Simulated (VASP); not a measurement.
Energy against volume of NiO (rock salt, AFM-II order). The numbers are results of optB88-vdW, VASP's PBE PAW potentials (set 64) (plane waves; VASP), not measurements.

| V (Å³/atom) | E (eV/atom) |
|---|---|
| 8.554 | -3.73933 |
| 8.828 | -3.75754 |
| 9.101 | -3.76342 |
| 9.374 | -3.75890 |
| 9.647 | -3.74558 |

Q: Fit a third-order Birch-Murnaghan equation of state.

A: 
```yaml
volume_per_atom: 9.11 Å³/atom
bulk_modulus: 202 GPa
pressure_derivative_of_the_bulk_modulus: 4.63
lattice_constant_a: 2.956 Å  # hexagonal axes of the rhombohedral AFM-II cell, not the cubic rock salt constant
```

The compound is NiO in the rock salt, AFM-II order structure. It was relaxed first.
